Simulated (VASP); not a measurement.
# A VASP study of Sn2TeS (PBEsol + D3(BJ)): structure first, properties next

Wanted: the relaxed cell of Sn2TeS and its properties. The steps: rough relaxation of the start cell, relaxing cell and atoms (PBEsol + D3(BJ)), density, ELF and potential (PBEsol + D3(BJ)), band structure (PBEsol + D3(BJ)), total and projected DOS (PBEsol + D3(BJ)), band structure (PBEsol + D3(BJ) + SOC), core-level energies (PBEsol + D3(BJ)), bands along the symmetry lines (r2SCAN) and density of states (PBEsol + D3(BJ)), changed input. The cell is invented: it takes the structure of COD entry 1537798, SnS (space group 225 there), with some of its atoms replaced by other elements, volume scaled by an estimate. It may not be a known or stable phase.

Main program and level: VASP 6.6.1; PBEsol with D3(BJ); plane waves and PAW (Te, Sn_d, S), in the first sound run; inputs show where later runs differ.

This is a report of a sequence of runs, with most program output left out.

### 1. Set-up

Before any relaxation, the start is as follows. The structure is tetragonal, space group P4/mmm (No. 123). Conventional cell: a = 4.236 Å, b = 4.236 Å, c = 5.991 Å, α = 90.00°, β = 90.00°, γ = 90.00°. Nearest to Te lie 6 Sn at 3.00 Å. Nearest to Sn lie 4 S at 3.00 Å and 2 Te at 3.00 Å. Nearest to Sn lie 4 Te at 3.00 Å and 2 S at 3.00 Å. Nearest to S lie 6 Sn at 3.00 Å. It derives from SnS. it takes the structure of COD entry 1537798, SnS (space group 225 there), with some of its atoms replaced by other elements, volume scaled by an estimate. Farther neighbours and most contacts between anions are not listed.

### 2. Rough relaxation of the start cell

The start is only an estimate, so a cheap relaxation brings it near a minimum before any careful run. PBEsol restores the gradient expansion of exchange and is tuned for the cells of solids. A dispersion term adds the long-range attraction that semilocal functionals lack. D3 with Becke-Johnson damping keeps a finite attraction at short range.

The input, INCAR:

```
SYSTEM = Sn2TeS
PREC = Normal
ENCUT = 400
EDIFF = 1E-05
NELM = 60
ISMEAR = 0
SIGMA = 0.05
LREAL = .FALSE.
ALGO = Fast
GGA = PS
IVDW = 12
NBANDS = 26
LORBIT = 11
LWAVE = .FALSE.
LCHARG = .FALSE.
KPAR = 2
IBRION = 2
NSW = 40
ISIF = 3
EDIFFG = -0.04
```

The input, POSCAR:

```
Sn2TeS
1.0
    4.2359270000      0.0000000000      0.0000000000
    0.0000000000      4.2359270000      0.0000000000
    0.0000000000      0.0000000000      5.9905060000
Te Sn S
1 2 1
Direct
    0.5000000000      0.5000000000      0.5000000000
    0.5000000000      0.5000000000      0.0000000000
    0.0000000000      0.0000000000      0.5000000000
    0.0000000000      0.0000000000      0.0000000000
```

The input, KPOINTS:

```
Automatic mesh
0
Gamma
4 4 3
0 0 0
```

The projector-augmented-wave data sets are Te, Sn_d and S (PBE family, release 64).

Run with:

```
> mpirun -np 2 vasp_std
```

Elapsed: 15 s, on 2 MPI ranks of AMD EPYC 7R43, shared host; peak memory 0.26 GiB; 28 s of CPU time.

The gap is read on the k-mesh alone, so it is an upper bound where the band edges lie off the mesh. This relaxation is a rough one on cheap settings, only to bring the start near its minimum. The PAW data sets were made with PBE, which is usual practice but a small mismatch for other functionals. The run keeps the 16 symmetry operations of its start, so it cannot find a distortion of lower symmetry.

The steps of the relaxation:

```csv
step,energy less that of the first step (eV),largest force (eV/Å),pressure (GPa),volume (Å³)
1,0.0000,0.0000,-0.85,107.49
2,-0.0087,0.0000,0.39,105.28
3,-0.0097,0.0000,0.01,105.80
```

```csv
"conventional cell, symmetrised",before,after,change
a (Å),4.236,4.230,-0.1 %
b (Å),4.236,4.230,-0.1 %
c (Å),5.991,5.912,-1.3 %
volume (Å³/atom),26.87,26.45,-1.6 %
```

The relaxed structure:

```xyz
4
Lattice="4.2301 0.0000 0.0000 0.0000 4.2301 0.0000 0.0000 0.0000 5.9125" Properties=species:S:1:pos:R:3 pbc="T T T"
Te    2.1150    2.1150    2.9562
Sn    2.1150    2.1150    0.0000
Sn    0.0000    0.0000    2.9562
S     0.0000    0.0000    0.0000
```

A gap read on the k-mesh alone can miss the band edges.

This step gave:

| Item | Value |
| --- | --- |
| electrons | 40 |
| bands | 26 |
| irreducible k-points | 12 |
| symmetry operations | 16 |
| free energy (TOTEN) | -18.98 eV |
| Fermi energy | 7.248 eV |
| pressure | 0.005553 GPa |
| metallic | no |
| valence top at k | 0.5, 0, 0.3333 |
| conduction bottom at k | 0.5, 0, 0.3333 |
| least direct gap at k | 0.5, 0, 0.3333 |
| SCF cycles over all ionic steps | 27 |
| gap on the k-mesh | 0.2195 eV |
| least direct gap on the k-mesh | 0.2195 eV |

It ends with forces that vanish by symmetry and a pressure of 0.01 GPa.

### 3. Relaxing cell and atoms (PBEsol + D3(BJ))

Properties are meant for the cell that this level of theory prefers, so cell and atoms are relaxed first (ISIF = 3) until forces and stress are small; EDIFFG sets the threshold.

The input, INCAR:

```
SYSTEM = Sn2TeS
PREC = Accurate
ENCUT = 400
EDIFF = 1E-06
NELM = 100
ISMEAR = 0
SIGMA = 0.05
LREAL = .FALSE.
ALGO = Normal
GGA = PS
IVDW = 12
NBANDS = 26
LORBIT = 11
LWAVE = .FALSE.
LCHARG = .FALSE.
KPAR = 2
IBRION = 2
NSW = 60
ISIF = 3
EDIFFG = -0.01
```

The input, POSCAR:

```
Sn2TeS
1.0
    4.2300749366      0.0000000000      0.0000000000
    0.0000000000      4.2300749366      0.0000000000
    0.0000000000      0.0000000000      5.9124893853
Te Sn S
1 2 1
Direct
    0.5000000000      0.5000000000      0.5000000000
    0.5000000000      0.5000000000      0.0000000000
    0.0000000000      0.0000000000      0.5000000000
    0.0000000000      0.0000000000      0.0000000000
```

The input, KPOINTS:

```
Automatic mesh
0
Gamma
5 5 4
0 0 0
```

Run with:

```
> mpirun -np 2 vasp_std
```

It took 46 s on 2 MPI ranks; peak memory 0.34 GiB.

This mesh shows a gap, but another run on the same cell finds none, so it misses the points where the bands meet.

Relaxation path:

```csv
step,energy less that of the first step (eV),largest force (eV/Å),pressure (GPa),volume (Å³)
1,0.0000,0.0000,0.35,105.80
2,-0.0052,0.0000,-0.13,106.69
3,-0.0055,0.0000,-0.05,106.51
4,-0.0055,0.0000,-0.06,106.53
5,-0.0056,0.0000,0.05,106.39
6,-0.0056,0.0000,-0.02,106.44
```

```csv
"conventional cell, symmetrised",before,after,change
a (Å),4.230,4.221,-0.2 %
b (Å),4.230,4.221,-0.2 %
c (Å),5.912,5.974,+1.0 %
volume (Å³/atom),26.45,26.61,+0.6 %
```

Final coordinates:

```xyz
4
Lattice="4.2212 0.0000 0.0000 0.0000 4.2212 0.0000 0.0000 0.0000 5.9737" Properties=species:S:1:pos:R:3 pbc="T T T"
Te    2.1106    2.1106    2.9868
Sn    2.1106    2.1106    0.0000
Sn    0.0000    0.0000    2.9868
S     0.0000    0.0000    0.0000
```

This step gave:

| Property | Result |
| --- | --- |
| irreducible k-points | 18 |
| free energy (TOTEN) | -18.88 eV |
| energy at zero smearing | -18.88 eV |
| Fermi energy | 7.141 eV |
| pressure | -0.01645 GPa |
| SCF cycles over all ionic steps | 40 |

It ends with forces that vanish by symmetry and a pressure of -0.02 GPa.

### 4. Density, ELF and potential (PBEsol + D3(BJ))

The relaxed cell gets a fresh self-consistent run, on a basis set for its own volume, to fix the density and to check the remaining stress.

INCAR, as its differences from that of step 3:

```diff
@@ -14,7 +14,5 @@
 LWAVE = .FALSE.
-LCHARG = .FALSE.
-KPAR = 2
-IBRION = 2
-NSW = 60
-ISIF = 3
-EDIFFG = -0.01
+LCHARG = .TRUE.
+ISIF = 2
+LELF = .TRUE.
+LVHAR = .TRUE.
```

The input, POSCAR:

```
Sn2TeS
1.0
    4.2211749133      0.0000000000      0.0000000000
    0.0000000000      4.2211749133      0.0000000000
    0.0000000000      0.0000000000      5.9736767881
Te Sn S
1 2 1
Direct
    0.5000000000      0.5000000000      0.5000000000
    0.5000000000      0.5000000000      0.0000000000
    0.0000000000      0.0000000000      0.5000000000
    0.0000000000      0.0000000000      0.0000000000
```

KPOINTS is that of step 3.

Run with:

```
> mpirun -np 2 vasp_std
```

Wall time 15 s (2 MPI ranks); peak memory 0.27 GiB; 29 s of CPU time.

This step gave:

| Item | Value |
| --- | --- |
| SCF cycles | 13 |
| pressure | -0.01096 GPa |

Valence electrons inside each PAW sphere by angular momentum. Sphere charges, by row:

```csv
atom,s (e),p (e),d (e),tot (e)
Te1,1.39,2.006,0.051,3.448
Sn2,1.371,0.696,9.995,12.06
Sn3,1.362,0.795,10.01,12.16
S4,1.36,2.244,0,3.604
```

Electrostatic potential energy in the ac plane at fractional y = 0.000, with atoms of Sn and S within 0.2 Å of it. With pseudopotentials it is smooth inside the atoms' cores, unlike the true potential.

Values in eV, 19 rows by 14 columns, each cell a mean:
```
-90 -76 -34  -5   1   3   3   3   3   3   0 -11 -52 -83
-58 -42 -13  -2   2   3   3   3   3   3   1  -4 -24 -49
-12  -7  -1   2   3   3   3   3   3   3   3   1  -3  -9
 -1   0   2   3   3   3   3   3   3   3   3   2   1   0
  0   0   1   2   3   3   3   3   3   3   3   2   1   0
 -7  -5  -2   0   2   3   3   3   3   2   1   0  -3  -6
-34 -26 -11  -3   0   2   3   3   3   2  -1  -4 -17 -30
-79 -66 -36 -11  -1   1   2   3   2   0  -3 -18 -49 -72
-94 -88 -56 -20  -3   1   2   2   2   0  -6 -31 -71 -92
-94 -91 -60 -22  -3   1   2   2   2   0  -7 -34 -75 -94
-88 -75 -44 -14  -2   1   2   2   2   0  -4 -23 -58 -81
-53 -42 -20  -5  -1   2   3   3   2   1  -2  -9 -29 -47
-13  -9  -3  -1   1   3   3   3   3   2   1  -1  -5 -10
 -2  -1   0   2   3   3   3   3   3   3   2   1   0  -1
  0   1   2   3   3   3   3   3   3   3   3   2   1   1
 -5  -3   0   2   3   3   3   3   3   3   3   2  -1  -4
-37 -25  -7   0   3   3   3   3   3   3   2  -2 -13 -30
-83 -67 -27  -4   2   3   3   3   3   3   0  -8 -44 -75
-94 -84 -42  -7   1   3   3   3   3   3  -1 -14 -61 -91
```
Columns run along a (4.2 Å; values clipped at the 3rd and 97th percentile), rows up along c (6.0 Å). Atoms in or near the plane, at fractional coordinates: Sn at (0.00, 0.50), S at (0.00, 0.00).

Valence density in the ac plane at fractional y = 0.000, with atoms of Sn and S within 0.2 Å of it. It is the smooth field of the valence electrons, not physical close to the nuclei.

Ten steps, logarithmic in the rise over the least value, from '_' (0 e/Å³) to '@' (11 e/Å³), each cell a mean:
```
--====--::..______..::======
++====--..________..::--====
==----::..__________..::--==
::::....______________..::::
::....________________....::
::::....______________..::::
++==--....__________..::--==
%%##++--....______..::--**##
@@%%**--::..______..::==##@@
@@@@##==::..______..::++%%@@
%%%%++--....______..::==**%%
**++--::..__________..::==**
--::::..____________....::--
::::..________________....::
::::....______________....::
----::..____________..::::--
====--::..__________..--====
======--::________..::--====
__====--::..______..::====--
```
Columns run along a (4.2 Å), rows up along c (6.0 Å). Atoms in or near the plane, at fractional coordinates: Sn at (0.00, 0.50), S at (0.00, 0.00).

ELF in the ac plane at fractional y = 0.000, with atoms of Sn and S within 0.2 Å of it. It is the smooth field of the valence electrons, not physical close to the nuclei.

Ten even steps from '_' (0.02) to '@' (0.85), each cell a mean:
```
**%%@@@@##::____..==%%@@@@##
@@@@@@%%++::______--##@@@@@@
@@@@%%**--..______..==##@@@@
##**++--..__________::==**##
----::..____________..::----
------::..__________..::----
======--::..______..::--====
::--====--..____..::--====::
::..--==--::..__..::==++::..
==..--==--::..__..::====::..
..::====--..____..::--==--..
======--::..______..--======
====--::..__________::::--==
----::..____________..::::--
**++==::..__________..--==++
@@@@##++::________..--**%%@@
@@@@@@%%++..______::**%%@@@@
##%%@@@@**::____..==##@@@@%%
--##@@@@##--____..==%%@@@@++
```
Columns run along a (4.2 Å), rows up along c (6.0 Å). Atoms in or near the plane, at fractional coordinates: Sn at (0.00, 0.50), S at (0.00, 0.00).

In this run the pressure is -0.01 GPa, small enough to go on.

### 5. Band structure (PBEsol + D3(BJ))

The mesh alone shows little of the dispersion and can miss band extrema, so KPOINTS_OPT adds a path through the symmetry points after the self-consistent cycle.

The input, INCAR:

```
SYSTEM = Sn2TeS
PREC = Accurate
ENCUT = 400
EDIFF = 1E-06
NELM = 100
ISMEAR = 0
SIGMA = 0.05
LREAL = .FALSE.
ALGO = Normal
GGA = PS
IVDW = 12
NBANDS = 34
LORBIT = 11
LWAVE = .FALSE.
LCHARG = .FALSE.
KPAR = 2
```

POSCAR is that of step 4.

KPOINTS is that of step 4.

The input, KPOINTS_OPT:

```
Line mode
16
Line-mode
Reciprocal
  0.00000000   0.00000000   0.00000000 GAMMA
  0.00000000   0.50000000   0.00000000 X

  0.00000000   0.50000000   0.00000000 X
  0.50000000   0.50000000   0.00000000 M

  0.50000000   0.50000000   0.00000000 M
  0.00000000   0.00000000   0.00000000 GAMMA

  0.00000000   0.00000000   0.00000000 GAMMA
  0.00000000   0.00000000   0.50000000 Z

  0.00000000   0.00000000   0.50000000 Z
  0.00000000   0.50000000   0.50000000 R

  0.00000000   0.50000000   0.50000000 R
  0.50000000   0.50000000   0.50000000 A

  0.50000000   0.50000000   0.50000000 A
  0.00000000   0.00000000   0.50000000 Z

  0.00000000   0.50000000   0.00000000 X
  0.00000000   0.50000000   0.50000000 R

  0.50000000   0.50000000   0.00000000 M
  0.50000000   0.50000000   0.50000000 A
```

Run with:

```
> mpirun -np 2 vasp_std
```

Wall time 95 s (2 MPI ranks); peak memory 0.39 GiB; 3.1 min of CPU time.

The k-mesh is coarse for a metal. Spin-orbit coupling is off here; with elements this heavy it splits and shifts levels by tenths of an eV or more.

Numbers from this step:

* SCF cycles: 12
* bands: 34
* Fermi energy: 7.140 eV
* pressure: 0.02340 GPa
* metallic: yes

Electronic bands along the path, in eV, zero at the Fermi level; # counts the bands kept:

```csv
point,#5,#6,#7,#8,#9,#10,#11,#12
Γ,-3.98,-2.39,-2.39,-2.39,2.31,3.83,3.99,3.99
0.47 of the way,-2.92,-2.82,-2.10,-0.97,2.04,2.25,3.31,3.36
X,-2.46,-2.02,-1.10,-0.57,1.04,1.26,1.46,1.80
0.47 of the way,-4.18,-4.04,-2.33,-2.15,2.26,2.86,2.94,3.62
M,-4.14,-3.95,-3.95,-3.83,2.38,2.38,4.46,4.58
0.47 of the way,-3.35,-3.35,-2.31,-0.95,1.36,2.71,3.18,3.60
Γ,-3.98,-2.39,-2.39,-2.39,2.31,3.83,3.99,3.99
0.47 of the way,-3.81,-2.64,-2.64,-1.27,2.09,2.49,3.84,3.84
Z,-3.23,-3.23,-2.17,-1.72,2.00,2.52,2.90,3.70
0.53 of the way,-2.69,-2.63,-1.10,-0.83,0.82,1.31,2.20,2.33
R,-2.05,-1.80,-0.57,0.43,0.49,0.61,0.67,0.77
0.53 of the way,-3.79,-3.56,-1.35,-0.41,0.61,1.03,2.71,3.35
A,-4.84,-4.84,-1.36,-0.28,1.17,1.42,3.61,3.61
0.53 of the way,-2.30,-2.23,-0.71,-0.52,0.80,1.05,1.64,1.82
Z,-3.23,-3.23,-2.17,-1.72,2.00,2.52,2.90,3.70
jump to X,-2.46,-2.02,-1.10,-0.57,1.04,1.26,1.46,1.80
0.47 of the way,-2.40,-1.93,-0.88,-0.29,0.65,0.84,0.91,1.45
R,-2.05,-1.80,-0.57,0.43,0.49,0.61,0.67,0.77
jump to M,-4.14,-3.95,-3.95,-3.83,2.38,2.38,4.46,4.58
0.47 of the way,-4.29,-4.29,-2.88,-2.65,2.91,2.91,3.07,4.27
A,-4.84,-4.84,-1.36,-0.28,1.17,1.42,3.61,3.61
```

Of the projections kept (Te, Sn, S), the largest for each band there; the rest of the weight can lie on other orbitals:

```csv
point,#5,#6,#7,#8,#9,#10,#11,#12
Γ,Te 0.36,S 0.50,S 0.46,S 0.46,Sn 0.62,Sn 0.80,Sn 0.82,Sn 0.82
X,S 0.90,Te 0.84,S 0.49,Sn 0.71,Sn 0.82,Sn 0.53,Sn 0.52,Sn 0.87
M,Te 0.64,S 0.46,S 0.46,S 0.72,Sn 0.67,Sn 0.67,Sn 0.61,Sn 0.53
Γ,Te 0.36,S 0.50,S 0.46,S 0.46,Sn 0.62,Sn 0.80,Sn 0.82,Sn 0.82
Z,S 0.77,S 0.77,S 0.49,Sn 0.62,Sn 0.55,Sn 0.53,Sn 0.52,Sn 1.00
R,S 0.47,Te 0.90,Sn 0.70,Sn 0.77,Sn 0.50,Sn 0.90,Sn 0.76,Sn 0.54
```

There is no gap at this level.

### 6. Total and projected DOS (PBEsol + D3(BJ))

A density of states needs more k-points than a total energy; ISMEAR = -5 takes tetrahedra, and LORBIT projects the states on the PAW spheres. The mesh is finer than in the run before.

INCAR, as its differences from that of step 5:

```diff
@@ -5,3 +5,3 @@
 NELM = 100
-ISMEAR = 0
+ISMEAR = -5
 SIGMA = 0.05
@@ -16 +16,2 @@
 KPAR = 2
+NEDOS = 2001
```

POSCAR is that of step 5.

The input, KPOINTS:

```
Automatic mesh
0
Gamma
8 8 6
0 0 0
```

Run with:

```
> mpirun -np 2 vasp_std
```

The job ended after 63 s (2 MPI ranks; peak memory 0.48 GiB; 2.1 min of CPU time).

With tetrahedra the forces and stress of a metal are not exact derivatives of the energy.

Numbers from this step:

- SCF cycles: 15
- irreducible k-points: 60
- free energy (TOTEN): -18.90 eV
- Fermi energy: 7.246 eV
- pressure: 0.1418 GPa
- DOS at the Fermi level: 0.09632 states/eV/cell

The density of states has structure finer than the step of the table below, so its rows give means over 0.5 eV, whole bins alone (the curve runs from -12.0 to 4.42 eV). Peaks (eV: height): total -7.83: 3.03, -2.68: 3.93, 2.73: 3.91, 3.17: 5.27; Sn p -3.94: 0.471, 1.17: 1.05, 3.17: 1.37; S p -2.68: 0.978, 3.29: 0.674; Te p -2.68: 0.557, -0.88: 0.440, 3.17: 0.318, 3.94: 0.273; Sn s -7.83: 1.44, -0.88: 0.406.

States under -12.0 eV and over 4.4 eV are left out. Density of states against energy, zero at the Fermi level; means over each step; values in states/eV/cell:

```csv
energy (eV),total,Sn p,S p,Te p,Sn s,Te s
-11.5,0.295,0.00471,4.8e-5,2.1e-4,0.00641,0.189
-11.0,0,0,0,0,0,0
-10.5,0,0,0,0,0,0
-10.0,0,0,0,0,0,0
-9.5,0,0,0,0,0,0
-9.0,0.00141,1.6e-6,3.0e-5,1.2e-4,6.4e-4,1.3e-5
-8.5,0.619,0.00324,0.0168,0.0500,0.282,0.00566
-8.0,2.46,0.0180,0.0763,0.168,1.16,0.0312
-7.5,2.49,0.0264,0.0815,0.146,1.17,0.0670
-7.0,1.39,0.0196,0.0556,0.0664,0.627,0.0853
-6.5,0.643,0.0145,0.0266,0.0359,0.262,0.0613
-6.0,0.434,0.0349,0.0202,0.0466,0.107,0.0321
-5.5,0.875,0.128,0.0578,0.146,0.0572,0.0137
-5.0,1.51,0.219,0.138,0.240,0.0755,0.0205
-4.5,1.97,0.286,0.258,0.294,0.0511,0.0107
-4.0,3.00,0.412,0.523,0.404,0.0586,0.0101
-3.5,3.22,0.394,0.664,0.412,0.0721,0.0112
-3.0,3.39,0.346,0.796,0.450,0.0924,0.0132
-2.5,3.24,0.261,0.790,0.501,0.121,0.0128
-2.0,1.64,0.159,0.328,0.226,0.183,0.00978
-1.5,1.81,0.188,0.313,0.229,0.286,0.0171
-1.0,2.07,0.206,0.245,0.359,0.354,0.0296
-0.5,1.18,0.127,0.0969,0.220,0.208,0.0230
0.0,0.157,0.0325,0.0130,0.0116,0.0146,0.00115
0.5,0.905,0.266,0.0638,0.0300,0.0334,0.00717
1.0,2.49,0.911,0.114,0.0590,0.0350,0.0575
1.5,2.57,0.928,0.145,0.0892,0.0399,0.0616
2.0,2.61,0.844,0.183,0.132,0.0505,0.0423
2.5,3.10,0.827,0.254,0.180,0.0649,0.0336
3.0,3.93,1.00,0.448,0.248,0.0834,0.0323
3.5,2.85,0.685,0.346,0.222,0.0531,0.0178
4.0,2.03,0.461,0.187,0.230,0.0374,0.0114
```

The finer mesh and the other smearing move the Fermi level by +0.11 eV from the 5×5×4 run, one measure of the sampling error in the zero of the bands above. Of the states within 0.3 eV of the Fermi level, the largest shares in the PAW spheres are Sn p 21 %, Sn s 9 % and S p 8 %. The rest lies in smaller channels or between the spheres.

(Continued in part 2 of 2.)

[Lines on the potential files, build, host, timing and source positions are cut from VASP's logs without a mark.]

[Logs are printed without paths, hosts, clocks, repeated set-up lines and the standing remarks that a program may print on its own settings, such as how far it seeks lower states.]

[Hosts, paths, dates, database ids (printed as entryN), source tags and the programs' standing remarks are cut or masked in the printed files.]

[A measured line is paired with the nearest computed mode of its activity, which favours agreement.]

[In band tables of VASP the shares of atoms and orbitals are scaled to a sum of 1 inside the atoms' spheres.]
